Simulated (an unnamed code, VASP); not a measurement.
## Cross-check of Au (Au wire along [110], 4 atoms a period) between VASP and the unnamed code

Aim: how closely do two programs agree when they are given the same cell, functional and k mesh? Of the first pair: The structure shown is the start of the unnamed-code relaxation below; VASP solves that cell, so the two are compared at the walk's first step.

Program: the unnamed code. Level of theory: plane waves, with VASP 6.6.1 beside it; PBE. Results are calculated unless marked as measured.

**1. Set-up**

The cell holds 4 atoms: 4 Au. Its edges and angles: a = 8.880 Å, b = 11.212 Å, c = 2.942 Å, α = 90.0°, β = 90.0°, γ = 90.0°. Vacuum lies along a and b. The structure's axis is c.

**2. The unnamed code: relaxation, PBE**

The unnamed code runs on its default PAW (the set named soft_2) files.

The two programs are compared at the cell with which this relaxation starts, whose forces are those of its first step.

input.yaml reads:

```yaml
crystal:
  lattice:
    - [8.88, 0.0, 0.0]
    - [0.0, 11.212, 0.0]
    - [0.0, 0.0, 2.9415642097]
  atoms:
    - { symbol: Au, position: [0.382882883, 0.696784366, 0.0] }
    - { symbol: Au, position: [0.382882883, 0.434425803, 0.0] }
    - { symbol: Au, position: [0.617117117, 0.303246522, 0.5] }
    - { symbol: Au, position: [0.617117117, 0.565605085, 0.5] }
kpoints:
  mp_grid: { grid: [1, 1, 28] }
scf:
  occupations: { method: fermi_dirac, width: 0.05 }
hamiltonian:
  xc: pbe
relax:
  cell: { fix: [a, b, alpha, beta, gamma] }
  max_steps: 60
```

Started as:

```bash
> dft run input.yaml --threads 4 --pin off --max-ram 16384MiB --backend cpu --events-out ev --progress --plain --runs-dir out
```

Numbers of over 12 decimals in the logs are rounded to 6 here.

Log:

```text
Engine: dft, aarch64-unknown-linux-gnu
Pseudopotentials: kind: paw
Pseudopotential: Au, paw, valence charge 19, recommended cutoff 420 eV (normal), Au.paw
Functional definition: PBE
  parameter kappa = 0.804
  parameter beta = 0.066725
  exchange = pbe_x(kappa = kappa, mu = beta*pi^2/3)
  correlation = pbe_c(beta = beta)
Crystal: 4 atoms, lattice volume = 292.870 Å³
Basis set: ecut = 420 eV, 5669 PW (Γ), exchange–correlation on 120×150×40 points (8 copies of the dense FFT grid, shifted against one another)
Bands: 46, of which v1, the nominal top of the filled ones, is band 38 counted from 1 (37 counted from 0)
Symmetry: 4 space group operations
Space group: P21/m (ITA 11), of the structure as read, at distance tolerance 6.6e-5 Å
k-points: 15 of 28
Non-local potential: Au, projectors of the file, l = 0: 3, l = 1: 2, l = 2: 2, l = 3: 1
PAW form: soft (Blöchl's): semilocal exchange-correlation on the pseudo side does not see the compensation charge
PAW one-centre angular grid: Au, 590 points (default); XC on 64 Gauss nodes
Initial density: superposition of atomic densities (neutral atoms: chi_scale 0, normalization atom), corrected by the library's trained network
Initial wavefunctions: pseudopotential atomic-orbital guess
Functional: x = pbe(κ = 0.804, μ = 0.219515), c = pbe(β = 0.066725)
SCF iter   1: F=—  HF=-52593.744386 eV  |F-HF|=—  |Δ(HF+E_count)|=         —  Δρ=2.39e-3  dr2=3.81e-2  ethr=1.77e-3  ⟨swp⟩=7.1  Hψ=2851  notcnv=0  defer=3
preconditioner: auto → LDOS  [metal: Δε(μ)=0.033 eV  Ē_g=6.769 eV  σ=0.050 eV  W_gap=0.16  n_scr=34 (ndim 8)  ℏωp=14.4 eV  f_vac=0.614  D(μ)=2.70/eV (n_scr^D=10)  β→1.0]
SCF iter   2: F=—  HF=-52593.745154 eV  |F-HF|=—  |Δ(HF+E_count)|=   7.68e-4  Δρ=1.73e-3  dr2=1.51e-2  ethr=5.01e-5  ⟨swp⟩=2.5  Hψ=1248  notcnv=0  defer=20
SCF iter   3: F=—  HF=-52593.742986 eV  |F-HF|=—  |Δ(HF+E_count)|=   2.17e-3  Δρ=6.46e-4  dr2=3.56e-3  ethr=1.99e-5  ⟨swp⟩=2.1  Hψ=1125  notcnv=0  defer=20
SCF iter   4: F=—  HF=-52593.742275 eV  |F-HF|=—  |Δ(HF+E_count)|=   7.11e-4  Δρ=2.26e-4  dr2=4.26e-4  ethr=4.69e-6  ⟨swp⟩=2.0  Hψ=1043  notcnv=0  defer=20
SCF iter   5: F=—  HF=-52593.742193 eV  |F-HF|=—  |Δ(HF+E_count)|=   8.18e-5  Δρ=7.75e-5  dr2=3.96e-5  ethr=5.60e-7  ⟨swp⟩=2.0  Hψ=1039  notcnv=0  defer=20
SCF iter   6: F=—  HF=-52593.741887 eV  |F-HF|=—  |Δ(HF+E_count)|=   3.06e-4  Δρ=2.39e-5  dr2=2.08e-6  ethr=5.21e-8  ⟨swp⟩=2.0  Hψ=1009  notcnv=0  defer=20
SCF iter   7: F=—  HF=-52593.741888 eV  |F-HF|=—  |Δ(HF+E_count)|=   4.76e-7  Δρ=1.33e-5  dr2=6.59e-7  ethr=2.74e-9  ⟨swp⟩=2.0  Hψ=1007  notcnv=0  defer=20
SCF iter   8: F=-52593.741888 eV  HF=-52593.741888 eV  |F-HF|=1.89e-8  |Δ(HF+E_count)|=   1.25e-7  Δρ=3.12e-6  dr2=5.31e-8  ethr=1.32e-10  ⟨swp⟩=3.4  Hψ=2881  notcnv=0
SCF 1 converged in 8 iterations: F = -52593.741888 eV  dr2 = 5.31e-8
  greatest PAW one-centre occupation: 1.000 electrons in one spin orbital (limit 2), on the Au atom at site 3 (counted from 0), in its partial waves of l = 0
relax step   1: F+E_penalty+E_count = -52593.74188753 eV  Δ(F+E_penalty+E_count) = +0.000e0 eV  max|allowed force component| = 7.012e-1 eV/Å  Δτ_max = 0.0000 Å  P = -2.475 GPa  Ω = 292.870 Å³  fix = [a, b, alpha, beta, gamma]  reactions: a -1.108, b -1.753 GPa; gamma -0.646 GPa/rad  (8 SCF iters, dr2 threshold 1.00e-7 eV, accepted)
[...]
relax step   4: F+E_penalty+E_count = -52594.24504456 eV  Δ(F+E_penalty+E_count) = -1.546e-2 eV  max|allowed force component| = 2.110e-2 eV/Å  Δτ_max = 0.0862 Å  P = +0.030 GPa  Ω = 269.791 Å³  energy of the carried Pulay correction = +1.914e-3 eV  fix = [a, b, alpha, beta, gamma]  reactions: a +0.166, b +0.076 GPa; gamma +0.028 GPa/rad  (7 SCF iters, dr2 threshold 4.00e-7 eV, accepted)
[...]
relax step   5: F+E_penalty+E_count = -52594.24526532 eV  Δ(F+E_penalty+E_count) = -2.208e-4 eV  max|allowed force component| = 2.681e-2 eV/Å  Δτ_max = 0.0174 Å  P = +0.069 GPa  Ω = 268.668 Å³  energy of the carried Pulay correction = +2.011e-3 eV  fix = [a, b, alpha, beta, gamma]  reactions: a +0.057, b +0.003 GPa; gamma -0.018 GPa/rad  (7 SCF iters, dr2 threshold 5.88e-8 eV, accepted)
[...]
relax step   6: F+E_penalty+E_count = -52594.24568232 eV  Δ(F+E_penalty+E_count) = -4.170e-4 eV  max|allowed force component| = 6.339e-3 eV/Å  Δτ_max = 0.0187 Å  P = +0.051 GPa  Ω = 269.220 Å³  energy of the carried Pulay correction = +1.963e-3 eV  fix = [a, b, alpha, beta, gamma]  reactions: a +0.115, b +0.048 GPa; gamma -0.005 GPa/rad  (7 SCF iters, dr2 threshold 5.45e-8 eV, accepted)
[...]
relax step   7: F+E_penalty+E_count = -52594.24345234 eV  Δ(F+E_penalty+E_count) = +2.230e-3 eV  max|allowed force component| = 6.227e-3 eV/Å  Δτ_max = 0.0000 Å  P = +0.052 GPa  Ω = 269.220 Å³  fix = [a, b, alpha, beta, gamma]  reactions: a +0.117, b +0.049 GPa; gamma -0.004 GPa/rad  stress off target by 1.01e-2 GPa on what of the cell is left free  SCF on the basis re-selected at this cell (its energy is not comparable with the rows above)  (7 SCF iters)
basis re-selected at this cell: Δ(F+E_penalty+E_count) = +2.230e-3 eV, ΔP = +0.001 GPa vs the last step (what re-selecting the basis moved, of the pressure what is left beyond the Pulay correction that the steps carried, after the strain that the cell walked since its last selection, with what the two solves' SCF thresholds leave and, on support functions, any second-order correction that the steps lacked; it is no m [...]
SCF converged after 7 iterations
Free energy (F): -52594.243452 eV
Harris-Foulkes:  -52594.243452 eV  (|F-HF|=3.64e-11)
Internal energy: -52594.226462 eV  (E = F + TS)
E sigma→0 (E₀):  -52594.234957 eV
Entropy (-TS):   -0.016990 eV (-4.248 meV/atom)
Fermi energy:    1.229814 eV
--- Per-component energies (eV) ---
  E_band       = -2220.685413
  E_kinetic    = 2420.328427
  E_local      = -30404.877549  (includes V_loc(G=0)·N_el)
  E_nonlocal   = 298.801354
  E_hartree    = 14005.222044
  E_xc         = -907.280679
  E_vxc        = -1093.815982  (∫ρ·V_xc dr)
  E_paw        = -38829.548493  (= ΣΔE_a)
  E_vpaw       = -1451.571903  (= ΣTr[D̂ρ^β])
  E_aug_tail   = 0.005693  (compensation charges beyond the density's cutoff)
  E_ewald      = 823.122740
  E_smearing   = -0.016990  (= −TS)
  E_closure    = 0.000000  (closes the sum)
  Σ components = -52594.243452   (vs F -52594.243452, Δ=0.00e0)
--- Forces (eV/Å), atoms counted from 1 ---
  atom   1  Au    -0.00065317     0.00202156     0.00000000
  atom   2  Au    -0.00338593    -0.00622735     0.00000000
  atom   3  Au     0.00065317    -0.00202156     0.00000000
  atom   4  Au     0.00338593     0.00622735     0.00000000
  max |Σ_I F_I| component: 4.34e-19 eV/Å
--- Stress (GPa, compression-positive) ---
        0.116608       0.004206       0.000000
        0.004206       0.048825       0.000000
        0.000000       0.000000      -0.010105
  P = ⅓ Tr σ = 0.0518 GPa (0.518 kbar)
--- Relaxed structure (6 steps of the walk, 6 accepted, 1 SCFs on fresh bases) ---
  F+E_penalty+E_count = -52594.24345234 eV   max|allowed force component| = 6.227e-3 eV/Å   (the final SCF, on the basis selected at the relaxed cell)
  cell:  # Å, volume = 269.2200 Å³
    - [8.88, 0, 0.0]
    - [0, 11.212, 0.0]
    - [0.0, 0.0, 2.704028]
  atoms:
    - { symbol: Au, position: [0.386951, 0.681461, 0.0] }
    - { symbol: Au, position: [0.372070, 0.431110, 0.0] }
    - { symbol: Au, position: [0.613049, 0.318569, 0.500000] }
    - { symbol: Au, position: [0.627930, 0.568921, 0.500000] }
```

The job ended after 14 s (4 threads of Arm Neoverse V2, shared host; peak memory 0.66 GiB).

**3. VASP: single point, PBE, start cell, pair 1**

The same cell, functional, mesh and smearing now go to VASP, with its own data sets.

Lines of VASP's logs that name or quote its potential files are left out.

INCAR reads:

```
SYSTEM = Au
PREC = Accurate
ENCUT = 400
EDIFF = 1E-06
NELM = 120
ISMEAR = -1
SIGMA = 0.05
LREAL = .FALSE.
ALGO = Normal
GGA = PE
NBANDS = 28
LASPH = .TRUE.
LORBIT = 11
LWAVE = .FALSE.
LCHARG = .FALSE.
ISIF = 2
GGA_COMPAT = .FALSE.
```

POSCAR reads:

```
Au
1.0
    8.8800000000      0.0000000000      0.0000000000
    0.0000000000     11.2120000000      0.0000000000
    0.0000000000      0.0000000000      2.9415640000
Au
4
Direct
    0.3828828829      0.6967843382      0.0000000000
    0.3828828829      0.4344257938      0.0000000000
    0.6171171171      0.3032465216      0.5000000000
    0.6171171171      0.5656050660      0.5000000000
```

KPOINTS reads:

```
Automatic mesh
0
Gamma
1 1 28
0 0 0
```

PAW data sets: Au (PBE family, release 64).

Started as:

```bash
> mpirun -np 1 vasp_std
```

Log:

```text
[banner, memory and clock lines left out]
running    1 mpi-ranks, on    1 nodes
 distrk:  each k-point on    1 cores,    1 groups
 distr:  one band on    1 cores,    1 groups

 POSCAR found type information on POSCAR Au
 POSCAR found :  1 types and       4 ions
 LDA part: xc-table for (Slater+PW92), standard interpolation
 POSCAR, INCAR and KPOINTS ok, starting setup
 FFT: planning ... GRIDC
 FFT: planning ... GRID_SOFT
 FFT: planning ... GRID
 WAVECAR not read
 entering main loop
       N       E                     dE             d eps       ncg     rms          rms(c)
DAV:   1     0.252077490169E+03    0.25208E+03   -0.15200E+04   848   0.102E+03
DAV:   2     0.894100349185E+01   -0.24314E+03   -0.22869E+03  1132   0.207E+02
DAV:   3    -0.952961994013E+01   -0.18471E+02   -0.17976E+02   972   0.560E+01
DAV:   4    -0.993655764475E+01   -0.40694E+00   -0.40595E+00   904   0.847E+00
DAV:   5    -0.994629781698E+01   -0.97402E-02   -0.97392E-02  1024   0.144E+00    0.803E+00
DAV:   6    -0.936407569264E+01    0.58222E+00   -0.19623E+00   880   0.888E+00    0.584E+00
DAV:   7    -0.934224168335E+01    0.21834E-01   -0.11589E-01   864   0.179E+00    0.313E+00
DAV:   8    -0.934031975705E+01    0.19219E-02   -0.79169E-03   892   0.835E-01    0.171E-01
DAV:   9    -0.934019818656E+01    0.12157E-03   -0.12256E-03   952   0.451E-01    0.508E-02
DAV:  10    -0.934027563818E+01   -0.77452E-04   -0.13466E-04   856   0.667E-02    0.289E-02
DAV:  11    -0.934033912361E+01   -0.63485E-04   -0.10494E-04   848   0.901E-02    0.217E-02
DAV:  12    -0.934034949648E+01   -0.10373E-04   -0.27205E-05   844   0.664E-02    0.728E-03
DAV:  13    -0.934037970820E+01   -0.30212E-04   -0.14994E-05   840   0.185E-02    0.499E-03
DAV:  14    -0.934038786029E+01   -0.81521E-05   -0.16495E-06   640   0.671E-03    0.217E-03
DAV:  15    -0.934039973080E+01   -0.11871E-04   -0.20101E-06   608   0.690E-03    0.882E-04
DAV:  16    -0.934040136195E+01   -0.16312E-05   -0.21896E-07   632   0.194E-03    0.448E-04
DAV:  17    -0.934040206543E+01   -0.70348E-06   -0.12620E-07   580   0.107E-03
   1 F= -.93404021E+01 E0= -.93289140E+01  d E =-.229762E-01
```

[end of part 1 of 2]

[Lines on the potential files, build, host, timing and source positions are cut from VASP's logs without a mark.]

[Logs are printed without paths, hosts, clocks, repeated set-up lines and the standing remarks that a program may print on its own settings, such as how far it seeks lower states.]

[Hosts, paths, dates, database ids (printed as entryN), source tags and the programs' standing remarks are cut or masked in the printed files.]

[VASP runs that did not converge can be left out without a line of their own.]
